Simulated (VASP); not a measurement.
# Ta3N3O (a cell with a defect) in VASP: relaxation of cell and atoms with PBE

Aim: the relaxation of cell and atoms of Ta3N3O (a cell with a defect) with PBE.

All numbers are computed with VASP 6.6.1; they aren't measurements. Logs are shortened: lines on timing, memory, paths and dates and some standing lists are left out, and cuts for length are marked.

## 1. Starting point

The cell holds a defect, 7 atoms: a = 4.400 Å, b = 4.400 Å, c = 4.400 Å, α = 90.00°, β = 90.00°, γ = 90.00°.

The cell was built by a generator and needn't be a form met in nature.

## 2. Relaxation of cell and atoms, PBE

Contents of INCAR:

```
PREC = Accurate
ENCUT = 600
EDIFF = 1E-6
ISMEAR = 1
SIGMA = 0.2
LREAL = False
LASPH = True
NELM = 80
ALGO = Normal
ISIF = 3
LWAVE = False
LCHARG = False
GGA = PE
IBRION = 2
NSW = 40
EDIFFG = -0.01
KPAR = 4
```

Contents of KPOINTS:

```
Automatic mesh
0
Gamma
  10 10 10
```

Contents of POSCAR:

```
Ta3N3O
1.0
    4.4000000000      0.0000000000      0.0000000000
    0.0000000000      4.4000000000      0.0000000000
    0.0000000000      0.0000000000      4.4000000000
Ta N O
3 3 1
Direct
    0.0000000000      0.5000000000      0.5000000000
    0.5000000000      0.0000000000      0.5000000000
    0.5000000000      0.5000000000      0.0000000000
    0.5000000000      0.0000000000      0.0000000000
    0.0000000000      0.5000000000      0.0000000000
    0.0000000000      0.0000000000      0.5000000000
    0.5000000000      0.5000000000      0.5000000000
```

Potentials or basis: VASP PAW PBE potentials, release 64 (Ta_pv, N, O).

On the command line:

```console
$ cat potpaw_PBE.64/Ta_pv/POTCAR potpaw_PBE.64/N/POTCAR potpaw_PBE.64/O/POTCAR > POTCAR
$ mpirun -np 4 vasp_std > vasp.out
```

OUTCAR:

```text
PREC = Accurate
   ENCUT = 600
   EDIFF = 1E-6
   ISMEAR = 1
   LREAL = False
   LASPH = True
   NELM = 80
   ISIF = 3
   GGA = PE
   IBRION = 2
   NSW = 40
   EDIFFG = -0.01

 ion  position               nearest neighbor table
   1  0.000  0.500  0.500-   5 2.20   6 2.20   7 2.20   5 2.20   6 2.20   7 2.20   3 3.11   2 3.11
                             2 3.11   2 3.11   3 3.11   3 3.11   3 3.11   2 3.11
   2  0.500  0.000  0.500-   4 2.20   6 2.20   7 2.20   4 2.20   7 2.20   6 2.20   3 3.11   1 3.11
                             3 3.11   1 3.11   3 3.11   1 3.11   3 3.11   1 3.11
   3  0.500  0.500  0.000-   4 2.20   5 2.20   7 2.20   7 2.20   4 2.20   5 2.20   2 3.11   2 3.11
                             2 3.11   1 3.11   2 3.11   1 3.11   1 3.11   1 3.11
   4  0.500  0.000  0.000-   2 2.20   3 2.20   2 2.20   3 2.20
   5  0.000  0.500  0.000-   1 2.20   3 2.20   1 2.20   3 2.20
   6  0.000  0.000  0.500-   1 2.20   2 2.20   1 2.20   2 2.20
   7  0.500  0.500  0.500-   1 2.20   2 2.20   3 2.20   3 2.20   2 2.20   1 2.20

  LATTYP: Found a simple cubic cell.
 ALAT       =     4.4000000000

  Lattice vectors:

 A1 = (   4.4000000000,   0.0000000000,   0.0000000000)
 A2 = (   0.0000000000,   4.4000000000,   0.0000000000)
 A3 = (   0.0000000000,   0.0000000000,   4.4000000000)

Analysis of symmetry for initial positions (statically):
=====================================================================
 Subroutine PRICEL returns:
 Original cell was already a primitive cell.

 Routine SETGRP: Setting up the symmetry group for a
 simple cubic supercell.

 Subroutine GETGRP returns: Found 48 space group operations
 (whereof 48 operations were pure point group operations)
 out of a pool of 48 trial point group operations.

The static configuration has the point symmetry O_h .

Analysis of symmetry for dynamics (positions and initial velocities):
=====================================================================
 Subroutine PRICEL returns:
 Original cell was already a primitive cell.

 Routine SETGRP: Setting up the symmetry group for a
 simple cubic supercell.

 Subroutine GETGRP returns: Found 48 space group operations
 (whereof 48 operations were pure point group operations)
 out of a pool of 48 trial point group operations.

The dynamic configuration has the point symmetry O_h .

 Subroutine INISYM returns: Found 48 space group operations
 (whereof 48 operations are pure point group operations),
 and found     1 'primitive' translations

----------------------------------------------------------------------------------------

                                     Primitive cell

[... 115 lines left out ...]
   ISMEAR =     1;   SIGMA  =   0.20  broadening in eV -4-tet -1-fermi 0-gaus
   EFERMI_NEDOS =   21; number of points for ismear=-14 and -15
   IALGO  =     38    algorithm
   IMIX   =      4    mixing-type and parameters
     AMIX     =   0.40;   BMIX     =  1.00
     AMIX_MAG =   1.60;   BMIX_MAG =  1.00
  volume/ion in A,a.u.               =      12.17        82.12
  Fermi-wavevector in a.u.,A,eV,Ry     =   1.406328  2.657575 26.909052  1.977760
  Thomas-Fermi vector in A             =   2.528700
   LORBIT       =      0    0 simple, 1 ext, 2 COOP (PROOUT), +10 PAW based schemes
   GGA     = PE    functional components
   LHFCALC =     F    Hartree Fock is set to
   AEXX    =    0.0000 exact exchange contribution
   IVDW    =     0    specifies the selected vdW correction
   LEPSILON=     F    determine dielectric tensor
   LRPA    =     F    only Hartree local field effects (RPA)
 conjugate gradient relaxation of ions
 non-spin polarized calculation
 Methfessel and Paxton  Order N= 1 SIGMA  =   0.20
  energy-cutoff  :      600.00
  volume of cell :       85.18
 maximum number of plane-waves:      2897
 NGX is ok and might be reduce to    36
   NGX = 17   NGY = 17   NGZ = 17

--------------------------------------- Ionic step        1  -------------------------------------------

 number of electron      54.0000003 magnetization

 Free energy of the ion-electron system (eV)
  ---------------------------------------------------
  ext. energy  EPLUGINS =         0.00000000
  ---------------------------------------------------
  free energy    TOTEN  =       -71.85085311 eV

  energy without entropy =      -71.85357115  energy(sigma->0) =      -71.85175912

------------------------ aborting loop because EDIFF is reached ----------------------------------------

  FORCE on cell =-STRESS in cart. coord.  units (eV):
  Direction    XX          YY          ZZ          XY          YZ          ZX
  --------------------------------------------------------------------------------------
  -------------------------------------------------------------------------------------
  Total       -8.8539703     -8.8539703     -8.8539703      0.0000000     -0.0000000      0.0000000
  in kB     -166.5292839   -166.5292839   -166.5292839      0.0000000     -0.0000000      0.0000000
  external PRESSURE =    -166.5292839 kB  Pullay stress =       0.0000000 kB
[... 110 lines left out ...]
--------------------------------------- Ionic step        4  -------------------------------------------

 number of electron      53.9999988 magnetization

 Free energy of the ion-electron system (eV)
  ---------------------------------------------------
  ext. energy  EPLUGINS =         0.00000000
  ---------------------------------------------------
  free energy    TOTEN  =       -72.14525637 eV

  energy without entropy =      -72.14636394  energy(sigma->0) =      -72.14562556

 E-fermi :   7.0525     XC(G=0): -12.4347

 val. band max:        7.0487630345   @ k =   0.4000   0.3000   0.2000
 cond. band min:       7.0677639837   @ k =   0.4000   0.2000   0.2000
 fundamental gap:      0.0190009492
 Fermi energy:         7.0525428376

 k-point     1 :       0.0000    0.0000    0.0000
  band No.  band energies     occupation
      1     -29.3467      2.00000
      2     -29.3467      2.00000
      3     -29.3467      2.00000
      4     -28.6991      2.00000
      5     -28.6991      2.00000
      6     -28.6991      2.00000
[... 829 lines left out ...]
     31       8.9603     -0.00000
     32       9.2183     -0.00000

 [... further k-points ...]

------------------------ aborting loop because EDIFF is reached ----------------------------------------

  FORCE on cell =-STRESS in cart. coord.  units (eV):
  Direction    XX          YY          ZZ          XY          YZ          ZX
  --------------------------------------------------------------------------------------
  -------------------------------------------------------------------------------------
  Total       -0.0579558     -0.0579558     -0.0579558      0.0000000      0.0000000     -0.0000000
  in kB       -1.1624192     -1.1624192     -1.1624192      0.0000000      0.0000000     -0.0000000
  external PRESSURE =      -1.1624192 kB  Pullay stress =       0.0000000 kB
[... 22 lines left out ...]
  FREE ENERGIE OF THE ION-ELECTRON SYSTEM (eV)
  ---------------------------------------------------
  free  energy   TOTEN  =       -72.1452563747 eV

  energy  without entropy=      -72.1463639366  energy(sigma->0) =      -72.14562556

 reached required accuracy - stopping structural energy minimisation
```

Run time: 3 min. Hardware: 4 MPI ranks of Intel Xeon Platinum 8259CL at 2.50GHz (Skylake/Cascade Lake), shared host; peak memory 0.33 GiB.

What came out:

- Free energy: -72.1453 eV
- Relaxed volume: 11.41 Å³/atom
- Relaxed cell: a = 4.307 Å, b = 4.307 Å, c = 4.307 Å, α = 90.00°, β = 90.00°, γ = 90.00°
- Space group after relaxing (to 0.05 Å): Pm-3m (No. 221)
- Energy gained by relaxing: 42.1 meV/atom
- Ionic steps: 4
- Pressure after relaxing: -0.1 GPa
- Band gap on the k mesh: none (metal or under the smearing width)

The path:
```csv
step,energy change (eV),largest force (eV/Å),pressure (GPa),volume (Å³)
1,0.0000,0.0000,-16.65,85.18
2,0.9763,0.0000,48.87,70.52
3,-0.2939,0.0000,-0.79,80.06
4,-0.2944,0.0000,-0.12,79.88
```

Final structure:
```
CELL_PARAMETERS angstrom
4.30674 0.00000 0.00000
0.00000 4.30674 0.00000
0.00000 0.00000 4.30674
ATOMIC_POSITIONS crystal
Ta 0.00000 0.50000 0.50000
Ta 0.50000 0.00000 0.50000
Ta 0.50000 0.50000 0.00000
N 0.50000 0.00000 0.00000
N 0.00000 0.50000 0.00000
N 0.00000 0.00000 0.50000
O 0.50000 0.50000 0.50000
```
